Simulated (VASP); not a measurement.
Method: modified Becke-Johnson potential (mBJ), VASP's PBE PAW potentials (set 64) (plane waves; VASP).

The input files of a VASP run:

### KPOINTS
```
Automatic
0
gamma
 2 2 2
0 0 0
```

**INCAR**
```
! general
SYSTEM  = Sn10Ge6
PREC    = Accurate
ENCUT   = 400
LREAL   = Auto
LASPH   = .True.

! electronic loop
EDIFF   = 1E-6
NELM    = 200
ALGO    = Normal
LMAXMIX = 4
LMIXTAU = .True.

! smearing
ISMEAR  = 0
SIGMA   = 0.05

! functional
METAGGA = MBJ

! ions
ISIF    = 0

! output
LWAVE   = .False.
LCHARG  = .False.
```

POSCAR:
```
Sn10Ge6
1.0
 -0.0086775323   6.3138354107   6.3170868413
  6.3084093090   0.0000000000   6.3084093090
  6.3513522292   6.3481866470  -0.0429429202
Ge Sn
6 10
Cart
  6.3507069889   6.3594377802  12.5745209381
  1.5757580395   1.4793065363   1.5656727182
  3.1553893471   0.1202553296   3.1530199626
  4.7427365914   1.4793065363   4.7326512701
  1.5748265034   4.8537392220   4.7335828062
  3.1072044146   6.2433113638   3.2012048950
  3.1145182753   3.1061975452   0.0601615997
  4.7698573636   4.8780941766   1.5385519448
  6.2482477093   3.1061975452   3.1938910337
  7.9891458231   4.8171251392   4.6276727956
  0.1150826058   3.1555796348   3.1581601483
  4.6940483135   7.8798697048   4.6299119509
  3.1502491607   3.1555796348   6.1933267032
  4.6653873457   4.7892561518   7.9514312717
  6.3150866592   6.3208196955   6.3017319595
  7.9869066664   7.8798697048   7.9227703038
```

POTCAR, in this order: Ge_d Sn_d (PBE.64 set). Program: vasp_std. Read from the step before: WAVECAR.

Output

**OSZICAR**
```
       N       E                     dE             d eps       ncg     rms          rms(c)
DAV:   1     0.359663315768E+04    0.35966E+04   -0.15184E+01  1868   0.170E+01    0.343E+00
DAV:   2     0.359596124198E+04   -0.67192E+00   -0.87165E+00  1624   0.107E+01    0.378E+00
DAV:   3     0.359682915752E+04    0.86792E+00   -0.81629E-01  2032   0.278E+00    0.341E+00
DAV:   4     0.360030441826E+04    0.34753E+01   -0.34051E+00  1754   0.674E+00    0.153E+00
DAV:   5     0.360184342369E+04    0.15390E+01   -0.98496E-01  1740   0.341E+00    0.881E-01
DAV:   6     0.360237757377E+04    0.53415E+00   -0.15619E-01  1712   0.111E+00    0.502E-01
DAV:   7     0.360236904031E+04   -0.85335E-02   -0.38477E-02  1660   0.869E-01    0.409E-01
DAV:   8     0.360268084798E+04    0.31181E+00   -0.15869E-02  2118   0.415E-01    0.212E-01
DAV:   9     0.360273377383E+04    0.52926E-01   -0.68527E-03  1732   0.344E-01    0.113E-01
DAV:  10     0.360278293323E+04    0.49159E-01   -0.27726E-03  1708   0.192E-01    0.929E-02
DAV:  11     0.360279383986E+04    0.10907E-01   -0.62029E-04  2026   0.904E-02    0.747E-02
DAV:  12     0.360280695373E+04    0.13114E-01   -0.25196E-04  1738   0.610E-02    0.613E-02
DAV:  13     0.360282061501E+04    0.13661E-01   -0.43787E-04  1802   0.104E-01    0.250E-02
DAV:  14     0.360281435322E+04   -0.62618E-02   -0.13504E-04  1844   0.490E-02    0.143E-02
DAV:  15     0.360280985191E+04   -0.45013E-02   -0.22014E-05  1356   0.210E-02    0.119E-02
DAV:  16     0.360280276883E+04   -0.70831E-02   -0.63596E-06  1450   0.178E-02    0.821E-03
DAV:  17     0.360279851556E+04   -0.42533E-02   -0.78912E-06  1210   0.104E-02    0.482E-03
DAV:  18     0.360279539597E+04   -0.31196E-02   -0.33739E-06  1324   0.907E-03    0.300E-03
DAV:  19     0.360279316929E+04   -0.22267E-02   -0.13229E-06  1076   0.505E-03    0.194E-03
DAV:  20     0.360279225473E+04   -0.91456E-03   -0.13367E-06  1140   0.465E-03    0.124E-03
DAV:  21     0.360279133708E+04   -0.91765E-03   -0.40540E-07   894   0.344E-03    0.738E-04
DAV:  22     0.360279030784E+04   -0.10292E-02   -0.21390E-07   894   0.198E-03    0.452E-04
DAV:  23     0.360279034501E+04    0.37165E-04   -0.98305E-08   894   0.197E-03    0.471E-04
DAV:  24     0.360279011299E+04   -0.23202E-03   -0.35443E-08   882   0.116E-03    0.332E-04
DAV:  25     0.360278980218E+04   -0.31080E-03   -0.23004E-08   858   0.837E-04    0.183E-04
DAV:  26     0.360278951491E+04   -0.28727E-03   -0.20455E-08   858   0.736E-04    0.216E-04
DAV:  27     0.360278964272E+04    0.12781E-03   -0.12615E-08   834   0.745E-04    0.117E-04
DAV:  28     0.360278975693E+04    0.11421E-03   -0.12181E-08   822   0.477E-04    0.649E-05
DAV:  29     0.360278967984E+04   -0.77086E-04   -0.43100E-09   822   0.412E-04    0.526E-05
DAV:  30     0.360278967517E+04   -0.46703E-05   -0.22536E-09   822   0.224E-04    0.518E-05
DAV:  31     0.360278970218E+04    0.27003E-04   -0.13841E-09   822   0.225E-04    0.360E-05
DAV:  32     0.360278973112E+04    0.28941E-04   -0.81877E-10   822   0.164E-04    0.219E-05
DAV:  33     0.360278972133E+04   -0.97880E-05   -0.71461E-10   822   0.143E-04    0.256E-05
DAV:  34     0.360278974242E+04    0.21086E-04   -0.34966E-10   822   0.120E-04    0.107E-05
DAV:  35     0.360278973875E+04   -0.36635E-05   -0.36338E-10   822   0.842E-05    0.142E-05
DAV:  36     0.360278973930E+04    0.54744E-06   -0.17749E-10   822   0.658E-05
   1 F= 0.36027897E+04 E0= 0.36027919E+04  d E =-.441010E-02
```

**OUTCAR**
```
------------------------ aborting loop because EDIFF is reached ----------------------------------------
  volume of cell :      508.01
      direct lattice vectors                 reciprocal lattice vectors
    -0.008677532  6.313835411  6.317086841    -0.078830417  0.079402982  0.078830417
     6.308409309  0.000000000  6.308409309     0.079472566 -0.078977482  0.079046000
     6.351352229  6.348186647 -0.042942920     0.078403850  0.078551982 -0.078403850
 POSITION                                       TOTAL-FORCE (eV/Angst)
 -----------------------------------------------------------------------------------
      6.35071      6.35944     12.57452         0.154879      0.280571     -0.154879
      1.57576      1.47931      1.56567        -0.195368      0.040242      0.292315
      3.15539      0.12026      3.15302         0.243801     -0.113948     -0.243801
      4.74274      1.47931      4.73265        -0.292315      0.040242      0.195368
      1.57483      4.85374      4.73358        -0.106101     -0.572160      0.106101
      3.10720      6.24331      3.20120         0.207352      0.390177     -0.207352
      3.11452      3.10620      0.06016         0.175994      0.228363     -0.205518
      4.76986      4.87809      1.53855        -0.093906     -0.455321      0.093906
      6.24825      3.10620      3.19389         0.205518      0.228363     -0.175994
      7.98915      4.81713      4.62767        -0.255392     -0.302115      0.255392
      0.11508      3.15558      3.15816        -0.165797      0.226641     -0.207284
      4.69405      7.87987      4.62991         0.081801      0.022726      0.239751
      3.15025      3.15558      6.19333         0.207284      0.226641      0.165797
      4.66539      4.78926      7.95143         0.014139     -0.336109     -0.014139
      6.31509      6.32082      6.30173         0.057862      0.072963     -0.057862
      7.98691      7.87987      7.92277        -0.239751      0.022726     -0.081801
 -----------------------------------------------------------------------------------
    total drift:                                0.127231      0.125142     -0.127138
  FREE ENERGIE OF THE ION-ELECTRON SYSTEM (eV)
  ---------------------------------------------------
  free  energy   TOTEN  =      3602.7897392994 eV

  energy  without entropy=     3602.7941494031  energy(sigma->0) =     3602.79194435

     CMBJ =    1.0000

     CMBJA=   -0.0120

     CMBJB=    1.0230

     CMBJE=    0.5000

    CMBJ =    1.2021
```
(Selected blocks of OUTCAR.)

OUTCAR:
```
 val. band max:        4.8256706806   @ k =  -0.0000   0.0000   0.5000

 cond. band min:       4.8945519986   @ k =   0.0000   0.0000   0.0000


 Fermi energy:         4.8600622839

 k-point     1 :       0.0000    0.0000    0.0000
  band No.  band energies     occupation
      1     -20.3342      2.00000
      2     -20.3280      2.00000
      3     -20.3082      2.00000
      4     -20.2789      2.00000
      5     -20.2756      2.00000
      6     -20.2372      2.00000
      7     -20.2266      2.00000
      8     -20.2233      2.00000
      9     -20.1880      2.00000
     10     -20.1842      2.00000
     11     -20.1824      2.00000
     12     -20.1755      2.00000
     13     -20.1684      2.00000
     14     -20.1610      2.00000
     15     -20.1602      2.00000
     16     -20.1546      2.00000
     17     -20.1534      2.00000
     18     -20.1491      2.00000
     19     -20.1401      2.00000
     20     -20.1377      2.00000
     21     -20.1325      2.00000
     22     -20.1152      2.00000
     23     -20.1053      2.00000
     24     -20.1026      2.00000
     25     -20.0996      2.00000
     26     -20.0944      2.00000
     27     -20.0857      2.00000
     28     -20.0694      2.00000
     29     -20.0654      2.00000
     30     -20.0541      2.00000
     31     -17.2275      2.00000
     32     -17.2074      2.00000
     33     -17.1962      2.00000
     34     -17.1896      2.00000
     35     -17.1838      2.00000
     36     -17.1671      2.00000
     37     -17.1480      2.00000
     38     -17.1357      2.00000
     39     -17.1064      2.00000
     40     -17.1015      2.00000
     41     -17.0911      2.00000
     42     -17.0788      2.00000
     43     -17.0700      2.00000
     44     -17.0537      2.00000
     45     -17.0529      2.00000
     46     -17.0422      2.00000
     47     -17.0400      2.00000
     48     -17.0346      2.00000
     49     -17.0176      2.00000
     50     -17.0085      2.00000
     51     -17.0027      2.00000
...
```

mBJ is a potential without an energy functional, so only the levels count. Unless said otherwise, spin-orbit coupling is left out, though it shifts the bands of the heavy elements here.

The cell is a hypothetical diamond-type Ge-Sn alloy with one chosen arrangement of the atoms. Its shape comes from a PBE relaxation. The printed band edges are only those on the coarse 2×2×2 mesh, and they lie about as close together as the smearing is wide, so they don't show that the alloy has a gap.
